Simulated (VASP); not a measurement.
BaF2 (fluorite), at 1.04 of the tabulated volume:

```xyz
3
Lattice="0.0000 3.1408 3.1408 3.1408 0.0000 3.1408 3.1408 3.1408 0.0000" Properties=species:S:1:pos:R:3 pbc="T T T"
Ba     0.0000     0.0000     0.0000
F      1.5704     1.5704     1.5704
F      4.7112     4.7112     4.7112
```

The lowest empty band near Γ, direction [111], from PBE with spin-orbit coupling in VASP (PAW); its two spin partners are averaged. The gap over the points computed is 6.58 eV, and the next band on that side lies 2.43 eV away at the edge.

Run with 520 eV cut-off, 7×7×7 Γ-centred mesh, Gaussian smearing of 0.050 eV, potentials Ba_sv F.

```json
[
 {"distance from the edge in k (1/Å)": "0.025", "distance in energy (meV)": "4.9"},
 {"distance from the edge in k (1/Å)": "0.035", "distance in energy (meV)": "9.5"},
 {"distance from the edge in k (1/Å)": "0.050", "distance in energy (meV)": "19.4"},
 {"distance from the edge in k (1/Å)": "0.070", "distance in energy (meV)": "37.8"}
]
```

### Question
Fit E(1 + αE) = ħ²k²/2m* (ħ²/2m0 = 3.810 eV Å²) and predict the row at 0.095 1/Å.

### Answer
The rows don't resolve α, so a parabola serves: the electron mass is m* = 0.493 m0, and so 69.7 meV. The run gave 69.2 meV, -0.5 meV from the fit.

Left out are points under 3 meV from the edge, since the levels carry 0.1 meV, and points farther than half the way to the next band.

The compound is BaF2 in the fluorite structure. The cell was not relaxed at this level.
